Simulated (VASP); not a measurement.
## Ag(110): what the settings do to the level below the vacuum

Wanted: the error that each setting leaves in the work function or ionisation potential of Ag(110).

Program: VASP 6.6.1. Level of theory: PBEsol; plane waves and PAW (Ag), in the first sound run; inputs show where later runs differ. Results are calculated unless marked as measured.

### Step 1. The starting structure

The cell holds 7 atoms: 7 Ag. Its edges and angles: a = 4.090 Å, b = 2.892 Å, c = 26.676 Å, α = 90.0°, β = 90.0°, γ = 90.0°. Vacuum lies along c.

Coordinates:

```xyz
7
Lattice="4.0900 0.0000 0.0000 0.0000 2.8921 0.0000 0.0000 0.0000 26.6762" Properties=species:S:1:pos:R:3
Ag    0.0000    0.0000    9.0000
Ag    2.0450    1.4460   10.4460
Ag    0.0000    0.0000   11.8921
Ag    2.0450    1.4460   13.3381
Ag    0.0000    0.0000   14.7841
Ag    2.0450    1.4460   16.2302
Ag    0.0000    0.0000   17.6762
```

### Step 2. The base run

The base run sets the number that all others are held against.

The input, INCAR:

```
SYSTEM = Ag
PREC = Normal
ENCUT = 350
EDIFF = 1E-06
NELM = 120
ISMEAR = 1
SIGMA = 0.1
LREAL = .FALSE.
ALGO = Normal
GGA = PS
NBANDS = 47
LORBIT = 11
LWAVE = .FALSE.
LCHARG = .FALSE.
KPAR = 4
IDIPOL = 3
LDIPOL = .TRUE.
DIPOL = 0.5 0.5 0.5
LVHAR = .TRUE.
LVACPOTAV = .TRUE.
NEDOS = 1500
```

The input, POSCAR:

```
Ag
1.0
    4.0900000000      0.0000000000      0.0000000000
    0.0000000000      2.8920667351      0.0000000000
    0.0000000000      0.0000000000     26.6762002052
Ag
7
Direct
    0.0000000000      0.0000000000      0.3373793843
    0.5000000000      0.5000000000      0.3915862562
    0.0000000000      0.0000000000      0.4457931281
    0.5000000000      0.5000000000      0.5000000000
    0.0000000000      0.0000000000      0.5542068719
    0.5000000000      0.5000000000      0.6084137438
    0.0000000000      0.0000000000      0.6626206157
```

The input, KPOINTS:

```
Automatic mesh
0
Gamma
6 9 1
0 0 0
```

PAW data sets: Ag (PBE family, release 64).

The run is started by

```sh
$ mpirun -np 4 vasp_std
```

Output:

```text
[banner, memory and clock lines left out]
running    4 mpi-ranks, on    1 nodes
 distrk:  each k-point on    1 cores,    4 groups
 distr:  one band on    1 cores,    1 groups

 POSCAR found type information on POSCAR Ag
 POSCAR found :  1 types and       7 ions
|                                                                             |
|               ----> ADVICE to this user running VASP <----                  |
|                                                                             |
|     You enforced a specific xc type in the INCAR file but a different       |
|     [... a line on the potential file left out ...]
|     I HOPE YOU KNOW WHAT YOU ARE DOING!                                     |
|                                                                             |

 LDA part: xc-table for (Slater+PW92), standard interpolation
 POSCAR, INCAR and KPOINTS ok, starting setup
 FFT: planning ... GRIDC
 FFT: planning ... GRID_SOFT
 FFT: planning ... GRID
 WAVECAR not read
 entering main loop
       N       E                     dE             d eps       ncg     rms          rms(c)
DAV:   1     0.401244947742E+03    0.40124E+03   -0.28923E+04  1928   0.103E+03
DAV:   2    -0.864326150663E+01   -0.40989E+03   -0.38721E+03  2143   0.258E+02
DAV:   3    -0.232959180268E+02   -0.14653E+02   -0.14365E+02  2112   0.492E+01
DAV:   4    -0.235100690872E+02   -0.21415E+00   -0.21404E+00  2240   0.613E+00
DAV:   5    -0.235139205944E+02   -0.38515E-02   -0.38511E-02  2225   0.796E-01    0.128E+01
DAV:   6    -0.214696658126E+02    0.20443E+01   -0.75727E+00  1943   0.169E+01    0.789E+00
DAV:   7    -0.213980749951E+02    0.71591E-01   -0.17430E-01  1994   0.258E+00    0.422E+00
DAV:   8    -0.213775098609E+02    0.20565E-01   -0.43194E-02  2007   0.310E+00    0.560E-01
DAV:   9    -0.213748148422E+02    0.26950E-02   -0.84458E-03  2090   0.143E+00    0.176E-01
DAV:  10    -0.213747355824E+02    0.79260E-04   -0.20206E-03  2078   0.473E-01    0.462E-02
DAV:  11    -0.213747027681E+02    0.32814E-04   -0.25293E-04  2045   0.177E-01    0.344E-02
DAV:  12    -0.213746366215E+02    0.66147E-04   -0.13825E-04  2023   0.918E-02    0.199E-02
DAV:  13    -0.213746694358E+02   -0.32814E-04   -0.50903E-05  2027   0.878E-02    0.139E-02
DAV:  14    -0.213747711145E+02   -0.10168E-03   -0.68537E-05  1937   0.600E-02    0.681E-03
DAV:  15    -0.213748550184E+02   -0.83904E-04   -0.11296E-05  1950   0.264E-02    0.536E-03
DAV:  16    -0.213749187355E+02   -0.63717E-04   -0.36022E-06  1383   0.102E-02    0.207E-03
DAV:  17    -0.213749544185E+02   -0.35683E-04   -0.14111E-06  1309   0.425E-03    0.186E-03
DAV:  18    -0.213749813866E+02   -0.26968E-04   -0.18903E-06  1304   0.566E-03    0.944E-04
DAV:  19    -0.213749865992E+02   -0.52126E-05   -0.22773E-07  1309   0.258E-03    0.446E-04
DAV:  20    -0.213749898031E+02   -0.32039E-05   -0.15997E-07  1267   0.280E-03    0.240E-04
DAV:  21    -0.213749924132E+02   -0.26101E-05   -0.70247E-08  1228   0.751E-04    0.197E-04
DAV:  22    -0.213749941657E+02   -0.17524E-05   -0.29607E-08  1214   0.811E-04    0.991E-05
DAV:  23    -0.213749952517E+02   -0.10860E-05   -0.18929E-08  1242   0.378E-04    0.662E-05
DAV:  24    -0.213749954744E+02   -0.22279E-06   -0.26221E-09  1150   0.138E-04
|                                                                             |
|           W    W    AA    RRRRR   N    N  II  N    N   GGGG   !!!           |
|           W    W   A  A   R    R  NN   N  II  NN   N  G    G  !!!           |
|           W    W  A    A  R    R  N N  N  II  N N  N  G       !!!           |
|           W WW W  AAAAAA  RRRRR   N  N N  II  N  N N  G  GGG   !            |
|           WW  WW  A    A  R   R   N   NN  II  N   NN  G    G                |
|           W    W  A    A  R    R  N    N  II  N    N   GGGG   !!!           |
|                                                                             |
|     Did not find any points to average over, which means that no vacuum     |
|     field-free region was found. Please increase the size of  your cell     |
|     in the dimension of the dipole correction to obtain accurate            |
|     workfunction values.                                                    |
|                                                                             |

   1 F= -.21374995E+02 E0= -.21374248E+02  d E =-.224144E-02
```

The job ended after 75 s (4 MPI ranks of AMD EPYC 7571, shared host; peak memory 0.91 GiB).

The logs omit lines about the potential files and the build; timing stands in the text.

From OUTCAR (step 2):

```text
ion  position               nearest neighbor table
   1  0.000  0.000  0.337-   3 2.89   2 2.89   2 2.89   2 2.89   2 2.89
   2  0.500  0.500  0.392-   4 2.89   3 2.89   1 2.89   1 2.89   3 2.89   1 2.89   3 2.89   1 2.89
                             3 2.89
   3  0.000  0.000  0.446-   1 2.89   5 2.89   4 2.89   2 2.89   2 2.89   4 2.89   2 2.89   4 2.89
                             2 2.89   4 2.89
   4  0.500  0.500  0.500-   2 2.89   6 2.89   5 2.89   3 2.89   3 2.89   5 2.89   3 2.89   5 2.89
                             3 2.89   5 2.89
   5  0.000  0.000  0.554-   3 2.89   7 2.89   6 2.89   4 2.89   4 2.89   6 2.89   4 2.89   6 2.89
                             4 2.89   6 2.89
   6  0.500  0.500  0.608-   4 2.89   5 2.89   7 2.89   5 2.89   7 2.89   5 2.89   7 2.89   5 2.89
                             7 2.89
   7  0.000  0.000  0.663-   5 2.89   6 2.89   6 2.89   6 2.89   6 2.89

  LATTYP: Found a simple orthorhombic cell.
 ALAT       =     2.8920667351
 B/A-ratio  =     1.4142135624
 C/A-ratio  =     9.2239227683

 Subroutine GETGRP returns: Found  8 space group operations
 (whereof  8 operations were pure point group operations)

The static configuration has the point symmetry D_2h.

 Found     20 irreducible k-points:

   k-points           NKPTS =     20   k-points in BZ     NKDIM =     20   number of bands    NBANDS=     47

   dimension x,y,z NGX =    20 NGY =   14 NGZ =  126
   dimension x,y,z NGXF=    40 NGYF=   28 NGZF=  252

   ENCUT  =  350.0 eV  25.72 Ry    5.07 a.u.   6.24  4.41 40.69*2*pi/ulx,y,z

   NELECT =      77.0000    total number of electrons

 k-points in reciprocal lattice and weights: Automatic mesh
   0.00000000  0.00000000  0.00000000       0.019
   0.16666667  0.00000000  0.00000000       0.037
   0.33333333  0.00000000  0.00000000       0.037
   0.50000000  0.00000000  0.00000000       0.019
   0.00000000  0.11111111  0.00000000       0.037
   0.16666667  0.11111111  0.00000000       0.074
   0.33333333  0.11111111  0.00000000       0.074
   0.50000000  0.11111111  0.00000000       0.037
   0.00000000  0.22222222  0.00000000       0.037
[...]
0.33333333  0.44444444  0.00000000       0.074
   0.50000000  0.44444444  0.00000000       0.037

 dipolmoment           0.000000      0.000000     -0.000000 electrons x Angstroem

 average (electrostatic) potential at core
       1 -78.0866       2 -78.4232       3 -78.4484       4 -78.5070       5 -78.4484
       6 -78.4232       7 -78.0866

 E-fermi :   0.4991

 k-point     1 :       0.0000    0.0000    0.0000
  band No.  band energies     occupation
    ...
     35      -2.4469      2.00000
     36      -2.3549      2.00000
     37      -2.2581      2.00000
     38      -2.2351      2.00000
     39      -0.8607      2.00000
     40       0.9387     -0.00000
     41       2.7050      0.00000
     42       2.8738      0.00000
     43       4.3389      0.00000
     44       4.3717      0.00000
    ...

 k-point     2 :       0.1667    0.0000    0.0000
  band No.  band energies     occupation
    ...
     35      -2.4844      2.00000
     36      -2.3348      2.00000
     37      -2.3305      2.00000
     38      -2.2881      2.00000
     39      -0.7422      2.00000
     40       1.0434     -0.00000
     41       1.2282     -0.00000
     42       2.5545      0.00000
     43       3.0069      0.00000
     44       4.1068      0.00000
    ...

 k-point     3 :       0.3333    0.0000    0.0000
  band No.  band energies     occupation
    ...
     37      -2.3668      2.00000
     38      -2.1933      2.00000
     39      -1.0649      2.00000
     40      -0.3825      2.00000
     41       0.2786      2.00782
     42       1.3480     -0.00000
     43       1.8859     -0.00000
     44       2.6405      0.00000
     45       4.9675      0.00000
     46       5.4220      0.00000
    ...

  Total       -4.3985972     -5.2036910     -3.7099712     -0.0000000      0.0000000      0.0000000
  in kB      -22.3341378    -26.4220494    -18.8375983     -0.0000000      0.0000000      0.0000000
  external PRESSURE =     -22.5312618 kB  Pullay stress =       0.0000000 kB

  energy-cutoff  :      350.00
  volume of cell :      315.54
      direct lattice vectors                 reciprocal lattice vectors
     4.090000000  0.000000000  0.000000000     0.244498778  0.000000000  0.000000000
     0.000000000  2.892066735  0.000000000     0.000000000  0.345773487  0.000000000
     0.000000000  0.000000000 26.676200205     0.000000000  0.000000000  0.037486598

 POSITION                                       TOTAL-FORCE (eV/Angst)
 -----------------------------------------------------------------------------------
      0.00000      0.00000      9.00000         0.000000      0.000000      0.480360
      2.04500      1.44603     10.44603         0.000000      0.000000     -0.198466
      0.00000      0.00000     11.89207         0.000000      0.000000     -0.015721
      2.04500      1.44603     13.33810         0.000000      0.000000      0.000000
      0.00000      0.00000     14.78413         0.000000      0.000000      0.015721
      2.04500      1.44603     16.23017         0.000000      0.000000      0.198466
      0.00000      0.00000     17.67620         0.000000      0.000000     -0.480360
 -----------------------------------------------------------------------------------
    total drift:                                0.000000      0.000000      0.000000

  FREE ENERGIE OF THE ION-ELECTRON SYSTEM (eV)
  ---------------------------------------------------
  free  energy   TOTEN  =       -21.3749954744 eV

  energy  without entropy=      -21.3727540375  energy(sigma->0) =      -21.37424833

 vacuum level on the upper side and lower side of the slab         4.723         4.723

 total charge
# of ion       s       p       d       tot
------------------------------------------
    1        0.417   0.167   9.195   9.780
    2        0.410   0.277   9.146   9.833
    3        0.415   0.295   9.148   9.858
    4        0.411   0.303   9.140   9.854
    5        0.415   0.295   9.148   9.858
    6        0.410   0.277   9.146   9.833
    7        0.417   0.167   9.195   9.780
--------------------------------------------------
tot          2.894   1.783  64.120  68.796

[... 3 further parts left out ...]
```

This run has no spin polarisation. Its electron count is odd, so without a moment it is a metal by construction. The PAW data sets were made with PBE, which is usual practice but a small mismatch for other functionals.

This step gave:

```yaml
electronic_cycles: 24
electrons: 77
free_energy_toten: -21.37 eV
energy_at_zero_smearing: -21.37 eV
fermi_energy: 0.4991 eV
labelled_metallic_from_the_levels_on_this_mesh: yes
dipole_moment: 0, 0, 0 e·Å
vacuum_levels: 4.723, 4.723 eV
work_functions_of_the_upper_and_lower_face: 4.224, 4.224 eV
highest_filled_level_below_the_vacuum: 4.224 eV
```

The planar average of the electrostatic potential oscillates, so the rows of the table below give means over windows of 1.48 Å about each position, cut where the curve ends. Its maxima inside the range that stand out by 2 % of the span (Å: eV): 9.7: -6.14, 11.2: -6.35, 12.6: -6.29, 14.1: -6.29, 15.5: -6.35, 16.9: -6.14. Its minima: 9.0: -9.59, 10.5: -10.0, 11.9: -10.1, 13.3: -10.1, 14.8: -10.1, 16.2: -10.0, 17.7: -9.59.

Zero at the Fermi level. Planar average of the electrostatic potential against height; means over each step:

| height (Å) | planar average of the electrostatic potential (eV) |
| --- | --- |
| 0.74 | 4.23 |
| 2.22 | 4.23 |
| 3.70 | 4.23 |
| 5.18 | 4.22 |
| 6.66 | 4.12 |
| 8.14 | -0.895 |
| 9.62 | -8.02 |
| 11.10 | -8.24 |
| 12.58 | -8.24 |
| 14.06 | -8.24 |
| 15.54 | -8.24 |
| 17.02 | -8.04 |
| 18.50 | -1.21 |
| 19.98 | 4.11 |
| 21.46 | 4.22 |
| 22.94 | 4.23 |
| 24.42 | 4.23 |
| 25.90 | 4.23 |

Density of states in the PAW spheres, an atom over height of the layer and energy from the Fermi level.

Values in states/eV, 22 rows by 7 columns, each cell a mean:
```
0.14 0.13 0.11 0.11 0.11 0.13 0.14
0.20 0.21 0.21 0.22 0.21 0.21 0.20
0.13 0.11 0.11 0.08 0.11 0.11 0.13
0.15 0.14 0.15 0.10 0.15 0.14 0.15
0.27 0.27 0.35 0.31 0.35 0.27 0.27
0.10 0.11 0.12 0.12 0.12 0.11 0.10
0.11 0.14 0.12 0.12 0.12 0.14 0.11
0.16 0.18 0.15 0.17 0.15 0.18 0.16
1.62 1.59 1.71 1.51 1.71 1.59 1.62
4.08 3.58 2.98 3.30 2.98 3.58 4.08
4.41 2.39 2.85 2.53 2.85 2.39 4.41
4.16 2.71 2.62 2.31 2.62 2.71 4.16
3.46 2.71 2.96 2.69 2.96 2.71 3.46
2.71 3.21 2.82 3.59 2.82 3.21 2.71
1.84 2.92 1.96 1.99 1.96 2.92 1.84
1.05 2.43 2.34 2.11 2.34 2.43 1.05
0.53 1.99 2.82 2.88 2.82 1.99 0.53
0.14 0.53 0.91 1.11 0.91 0.53 0.14
0.02 0.05 0.07 0.07 0.07 0.05 0.02
0.01 0.04 0.07 0.08 0.07 0.04 0.01
0.00 0.02 0.03 0.03 0.03 0.02 0.00
0.00 0.00 0.00 0.00 0.00 0.00 0.00
```
Columns: height of the layer (Å) from 9 to 17.7; rows upwards: energy from the Fermi level (eV) from -7.9 to 0.5.

Force by atom:

| atom | x (eV/Å) | y (eV/Å) | z (eV/Å) | size |
| --- | --- | --- | --- | --- |
| Ag1 | 0.000 | 0.000 | 0.480 | 0.480 |
| Ag2 | 0.000 | 0.000 | -0.198 | 0.198 |
| Ag3 | 0.000 | 0.000 | -0.016 | 0.016 |
| Ag4 | 0.000 | 0.000 | 0.000 | 0.000 |
| Ag5 | 0.000 | 0.000 | 0.016 | 0.016 |
| Ag6 | 0.000 | 0.000 | 0.198 | 0.198 |
| Ag7 | 0.000 | 0.000 | -0.480 | 0.480 |

The highest filled level lies 4.22 eV below the vacuum at the upper face.

Only the dipole across the slab is computed (IDIPOL = 3); zeros along the plane are no results.

The map of layer states is cut here 0.5 eV above the Fermi level, so it leaves out the states above that.

(Part 1 of 5 ends here.)

[Lines on the potential files, build, host, timing and source positions are cut from VASP's logs without a mark.]

[Logs are printed without paths, hosts, clocks, repeated set-up lines and the standing remarks that a program may print on its own settings, such as how far it seeks lower states.]

[Hosts, paths, dates, database ids (printed as entryN), source tags and the programs' standing remarks are cut or masked in the printed files.]

[In band tables of VASP the shares of atoms and orbitals are scaled to a sum of 1 inside the atoms' spheres.]

[Runs that stopped without an error message from VASP are left out.]
